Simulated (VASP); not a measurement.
Level of theory: HSE06 screened hybrid, VASP's PBE PAW potentials (set 64) (plane waves; VASP).

The input files of a VASP run:

### KPOINTS
```
Automatic mesh
0
Gamma
1 1 1
0 0 0
```

### POSCAR
```
Zn36FO35
9.8646430
  0.4999999186  -0.8660254006   0.0000000000
  0.4999999186   0.8660254006   0.0000000000
  0.0000000000   0.0000000000   1.0730013680
Zn O F
36 35 1
Cartesian
  0.1656572815  -0.0954373814   0.2676269041
  0.1662540622   0.0964815923   0.0007954437
  0.1654155400  -0.0953402820   0.8073542915
  0.1649098525   0.0970691371   0.5384841156
  0.3320147429   0.1930471940   0.2674131787
  0.3337141820   0.3850855641   0.0008684122
  0.3321037099   0.1929632650   0.8071164381
  0.3335495827   0.3845133213   0.5373658963
  0.5000640643   0.4811026549   0.2689027472
  0.4999916755   0.6731505136   0.0009801940
  0.5000402083   0.4811155173   0.8058012151
  0.5001596473   0.6735153228   0.5373531589
  0.3333924797  -0.3861834263   0.2678882128
  0.3318921607  -0.1933464974   1.0727921339
  0.3334063671  -0.3863675429   0.8072261931
  0.3163673934  -0.2020798742   0.5443350438
  0.5002558446  -0.0964281803   0.2484884197
  0.5000663862   0.0979826925   1.0729025151
  0.5002196338  -0.0962987485   0.8078384317
  0.4994875125   0.1145142641   0.5434485434
  0.6678544192   0.1930960194   0.2677449145
  0.6663631960   0.3850192535   0.0010772506
  0.6676874956   0.1929351044   0.8068958139
  0.6664553058   0.3846034931   0.5373902578
  0.4998877901  -0.6735476030   0.2686491057
  0.4999560626  -0.4815701663   0.0009533744
  0.4999581018  -0.6735566935   0.8060342057
  0.4997956697  -0.4823655926   0.5385000219
  0.6666434834  -0.3863892951   0.2675803506
  0.6682434516  -0.1933618539   1.0727004973
  0.6665543069  -0.3864469985   0.8071938191
  0.6840198833  -0.2026601207   0.5440614011
  0.8346165927  -0.0954562808   0.2675865386
  0.8336197865   0.0964951980   0.0008620152
  0.8345572615  -0.0953809122   0.8071698154
  0.8341212087   0.0968532107   0.5384983549
  0.1666567805  -0.0950232656   0.4712625240
  0.1663703588   0.0963584371   0.2039671187
  0.1664519037  -0.0961239560   1.0095436621
  0.1667135819   0.0962003230   0.7407886815
  0.3320120200   0.1916146457   0.4710399484
  0.3337252853   0.3850500322   0.2041050070
  0.3331886653   0.1925247749   1.0093617835
  0.3333113818   0.3847977093   0.7399808433
  0.4999711182   0.4810364115   0.4724163540
  0.5001266941   0.6732308043   0.2042100341
  0.5000652441   0.4810889611   1.0086108514
  0.5000488268   0.6736742221   0.7399878391
  0.3339672788  -0.3854518272   0.4715197302
  0.3327093363  -0.1928582642   0.2053762886
  0.3332828368  -0.3851876644   1.0094354090
  0.3336727986  -0.1921990180   0.7418224740
  0.5000283784   0.0969478363   0.2054794467
  0.5000784495  -0.0962268605   1.0113129119
  0.4998751634   0.0956285380   0.7411194040
  0.6671298066   0.1916188475   0.4713511935
  0.6664777773   0.3850561720   0.2042794582
  0.6668027463   0.1925749778   1.0091867736
  0.6667423997   0.3848180066   0.7399798137
  0.4994989097  -0.6734568278   0.4717180352
  0.4998986537  -0.4812379738   0.2041205545
  0.4999420823  -0.6735680863   1.0087454152
  0.4999406070  -0.4809501020   0.7408056998
  0.6658755862  -0.3859326873   0.4712181531
  0.6676074534  -0.1929645300   0.2053039804
  0.6666543408  -0.3852281586   1.0094085116
  0.6664702461  -0.1923698411   0.7414949060
  0.8335764927  -0.0951986182   0.4712111443
  0.8333812263   0.0963588916   0.2040101260
  0.8335914595  -0.0960779271   1.0093858039
  0.8331267545   0.0961874978   0.7407819150
  0.5002856544  -0.0971668181   0.4724472012
```

**INCAR**
```
LCHARG = .FALSE.
PREC = Normal
SYSTEM = Zn36FO35
NELECT = 650.0
ENCUT = 400
LASPH = .TRUE.
LHFCALC = .TRUE.
ALGO = Normal   # blocked Davidson
NELM = 50   # most electronic steps
ISIF = 0
LREAL = Auto   # projection in real space or not
LMAXMIX = 4
SIGMA = 0.05   # width (eV)
HFSCREEN = 0.2
NELMIN = 4
EDIFF = 1E-5   # SCF stop (eV)
AEXX = 0.25
PRECFOCK = Fast
LWAVE = .FALSE.
ISMEAR = 0
GGA = PE   # PBE
ISYM = 0
```

POTCAR, in this order: Zn O F (PBE.64 set). Program: vasp_gam. Read from the step before: WAVECAR.

What will the output report for the number of irreducible k-points (NKPTS), largest plane-wave count, FFT grid (NGX, NGY, NGZ)?

| Item | Value |
|---|---|
| number of irreducible k-points (NKPTS) | 1 |
| largest plane-wave count | 8073 |
| FFT grid (NGX, NGY, NGZ) | 48 × 48 × 54 |

The cell is a supercell with a defect, built from ZnO (wurtzite): F_O, charge -1. The cell's shape comes from a PBE relaxation. The run is not spin-polarised, so no state with unpaired spins was tried.
